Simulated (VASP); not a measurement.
VASP input:

### INCAR
```
SYSTEM = AuZn
PREC = Accurate
ENCUT = 180
EDIFF = 1E-6
NELM = 100
ALGO = Normal
LREAL = .FALSE.
LASPH = .TRUE.
ISMEAR = 1
SIGMA = 0.1
GGA = PE
LMAXMIX = 6
LWAVE = .FALSE.
LCHARG = .FALSE.
ISIF = 3
IBRION = 2
NSW = 40
EDIFFG = -0.01
```

### POSCAR
```
AuZn
1
    3.2130000000     0.0000000000     0.0000000000
    0.0000000000     3.2130000000     0.0000000000
    0.0000000000     0.0000000000     3.2130000000
Zn Au
1 1
Direct
  0.5000000000   0.5000000000   0.5000000000
  0.0000000000   0.0000000000   0.0000000000
```

### KPOINTS
```
Automatic mesh
0
Gamma
9 9 9
0 0 0
```

POTCAR, in this order: Zn Au (PBE.64 set). Program: vasp_std.

The resulting files:

**standard output**
```
 POSCAR found type information on POSCAR ZnAu
 POSCAR found :  2 types and       2 ions
 Reading from existing POTCAR
 Reading from existing POTCAR
 LDA part: xc-table for (Slater+PW92), standard interpolation
 POSCAR, INCAR and KPOINTS ok, starting setup
 WAVECAR not read
 entering main loop
       N       E                     dE             d eps       ncg     rms          rms(c)
DAV:   1     0.529646230447E+02    0.52965E+02   -0.66348E+03  1175   0.760E+02
DAV:   2    -0.367521425297E+01   -0.56640E+02   -0.55137E+02  1176   0.175E+02
DAV:   3    -0.432223205395E+01   -0.64702E+00   -0.64672E+00  1218   0.214E+01
DAV:   4    -0.432350459461E+01   -0.12725E-02   -0.12725E-02  1218   0.875E-01
DAV:   5    -0.432351010922E+01   -0.55146E-05   -0.55136E-05  1204   0.564E-02    0.879E+00
DAV:   6    -0.321228245609E+01    0.11112E+01   -0.37725E+00  1064   0.312E+01    0.276E+00
DAV:   7    -0.319324742849E+01    0.19035E-01   -0.16585E-01  1127   0.416E+00    0.120E+00
DAV:   8    -0.319008884240E+01    0.31586E-02   -0.77383E-03  1197   0.109E+00    0.299E-01
DAV:   9    -0.318980074054E+01    0.28810E-03   -0.12034E-03  1134   0.416E-01    0.300E-02
DAV:  10    -0.318979318768E+01    0.75529E-05   -0.15896E-04  1134   0.170E-01    0.200E-02
DAV:  11    -0.318979524253E+01   -0.20548E-05   -0.10268E-05  1113   0.351E-02    0.326E-03
DAV:  12    -0.318979526053E+01   -0.18004E-07   -0.69036E-07   588   0.116E-02
   1 F= -.31897953E+01 E0= -.31897789E+01  d E =-.318980E+01
 curvature:   0.00 expect dE= 0.000E+00 dE for cont linesearch  0.000E+00
 trial: gam= 0.00000 g(F)=  0.000E+00 g(S)=  0.499E+02 ort = 0.000E+00 (trialstep = 0.100E+01)
 search vector abs. value=  0.499E+02
 bond charge predicted

 -----------------------------------------------------------------------------
|                                                                             |
|     EEEEEEE  RRRRRR   RRRRRR   OOOOOOO  RRRRRR      ###     ###     ###     |
|     E        R     R  R     R  O     O  R     R     ###     ###     ###     |
|     E        R     R  R     R  O     O  R     R     ###     ###     ###     |
|     EEEEE    RRRRRR   RRRRRR   O     O  RRRRRR       #       #       #      |
|     E        R   R    R   R    O     O  R   R                               |
|     E        R    R   R    R   O     O  R    R      ###     ###     ###     |
|     EEEEEEE  R     R  R     R  OOOOOOO  R     R     ###     ###     ###     |
|                                                                             |
|     Orbital orthonormalization failed in the inversion of matrix            |
|     LAPACK: Routine ZPOTRF failed! kpoint: 1 spin: 1                        |
|                                                                             |
|     Possible solutions for this issue are:                                  |
|     - Please check whether the atoms are too close to each other.           |
|     - Decreasing POTIM might help during relaxations or MDs.                |
|     - Deleting CHGCAR or WAVECAR if incompatible with the structure.        |
|     - Try calculating without symmetrizing (ISYM = 0 or ISYM = -1).         |
|                                                                             |
|       ---->  I REFUSE TO CONTINUE WITH THIS SICK JOB ... BYE!!! <----       |
|                                                                             |
 -----------------------------------------------------------------------------
```

Q: From input and log, find the fault in this run and mend it.

A: The cause: ENCUT is too low for a cell relaxation, so a huge false (Pulay) stress drives the first trial step to an unphysical cell. VASP then stops with an error: Orbital orthonormalization failed in the inversion of matrix LAPACK: Routine ZPOTRF failed! kpoint: 1 spin: 1 Possible solutions for this issue are: - Please check whether the atoms are too close to each other. - Decreasing POTIM might help during relaxations or MDs. - Deleting CHGCAR or WAVECAR if incompatible with the structure. - Try calculating without symmetrizing (ISYM = 0 or ISYM = -1). ----> I REFUSE TO CONTINUE WITH THIS SICK JOB ... BYE!!! <---- To mend it, set ENCUT = 400.

The mended run (PBE GGA, plane waves, VASP's PBE PAW potentials (set 64)) converges, and its OSZICAR ends with
```
   3 F= -.47429205E+01 E0= -.47426766E+01  d E =-.636995E-02
```

The compound is AuZn in the CsCl type structure. The mended run relaxes the cell, from a = 3.213 Å to 3.188 Å. The electron count is odd and the run is not spin-polarised, which forces a metal.
